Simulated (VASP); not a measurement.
These are optB86b-vdW, VASP's PBE PAW potentials (set 64) (plane waves; VASP 6.6.1) values and carry that method's errors.

A VASP calculation is set up with these files.

### KPOINTS
```
Automatic mesh
0
Gamma
  15 15 15
```

### POSCAR
```
Au
1.0
  0.0000000000   2.1003727594   2.1003727594
  2.1003727594   0.0000000000   2.1003727594
  2.1003727594   2.1003727594   0.0000000000
Au
1
Cart
  0.0000000000   0.0000000000   0.0000000000
```

### INCAR
```
GGA = MK
SIGMA = 0.1
LUSE_VDW = .True.
SYSTEM = Au
LREAL = .False.   ! projection in real space or not
LMAXMIX = 6   ! l cut-off of mixed one-centre charges
ENCUT = 520
ISMEAR = 1   ! Methfessel-Paxton
ALGO = Normal   ! blocked Davidson
PARAM2 = 1.0
PREC = Accurate
EDIFF = 1E-7   ! SCF stop (eV)
NELM = 100   ! most electronic steps
LCHARG = .False.
LWAVE = .False.
PARAM1 = 0.1234
AGGAC = 0.0
LASPH = .True.   ! aspherical one-centre terms
ISIF = 2   ! forces and stress, cell fixed
```

POTCAR, in this order: Au (PBE.64 set). Program: vasp_std.

Output

File OSZICAR:
```
       N       E                     dE             d eps       ncg     rms          rms(c)
DAV:   1     0.444740468881E+02    0.44474E+02   -0.58064E+03  2416   0.107E+03
DAV:   2    -0.630710848056E+00   -0.45105E+02   -0.41999E+02  2243   0.194E+02
DAV:   3    -0.104128433495E+01   -0.41057E+00   -0.41016E+00  2604   0.195E+01
DAV:   4    -0.104246508891E+01   -0.11808E-02   -0.11807E-02  2468   0.109E+00
DAV:   5    -0.104247362641E+01   -0.85375E-05   -0.85379E-05  2509   0.891E-02    0.720E+00
DAV:   6    -0.776115490689E+00    0.26636E+00   -0.96681E-01  2218   0.935E+00    0.473E+00
DAV:   7    -0.761880595931E+00    0.14235E-01   -0.52159E-02  2332   0.215E+00    0.251E+00
DAV:   8    -0.759808095082E+00    0.20725E-02   -0.83708E-04  2263   0.335E-01    0.186E-01
DAV:   9    -0.759804216407E+00    0.38787E-05   -0.12496E-05  2538   0.327E-02    0.114E-02
DAV:  10    -0.759810188862E+00   -0.59725E-05   -0.39835E-06  2336   0.261E-02    0.295E-03
DAV:  11    -0.759810144055E+00    0.44806E-07   -0.45063E-08  1831   0.201E-03
   1 F= -.75981014E+00 E0= -.75970687E+00  d E =-.309810E-03
```

### OUTCAR
```
------------------------ aborting loop because EDIFF is reached ----------------------------------------
  FORCE on cell =-STRESS in cart. coord.  units (eV):
  Direction    XX          YY          ZZ          XY          YZ          ZX
  --------------------------------------------------------------------------------------
  Total       -0.9103795     -0.9103795     -0.9103795      0.0000000      0.0000000     -0.0000000
  in kB      -78.7071033    -78.7071033    -78.7071033      0.0000000      0.0000000     -0.0000000
  external PRESSURE =     -78.7071033 kB  Pullay stress =       0.0000000 kB
  volume of cell :       18.53
      direct lattice vectors                 reciprocal lattice vectors
     0.000000000  2.100372759  2.100372759    -0.238052983  0.238052983  0.238052983
     2.100372759  0.000000000  2.100372759     0.238052983 -0.238052983  0.238052983
     2.100372759  2.100372759  0.000000000     0.238052983  0.238052983 -0.238052983
 POSITION                                       TOTAL-FORCE (eV/Angst)
 -----------------------------------------------------------------------------------
      0.00000      0.00000      0.00000        -0.000000     -0.000000     -0.000000
 -----------------------------------------------------------------------------------
    total drift:                               -0.000000      0.000000      0.000000
  FREE ENERGIE OF THE ION-ELECTRON SYSTEM (eV)
  ---------------------------------------------------
  free  energy   TOTEN  =        -0.7598101441 eV

  energy  without entropy=       -0.7595003342  energy(sigma->0) =       -0.75970687
```
(Selected blocks of OUTCAR.)

The compound is Au in the fcc structure. This cell is one point of a volume scan, at 1.06 of the reference volume.
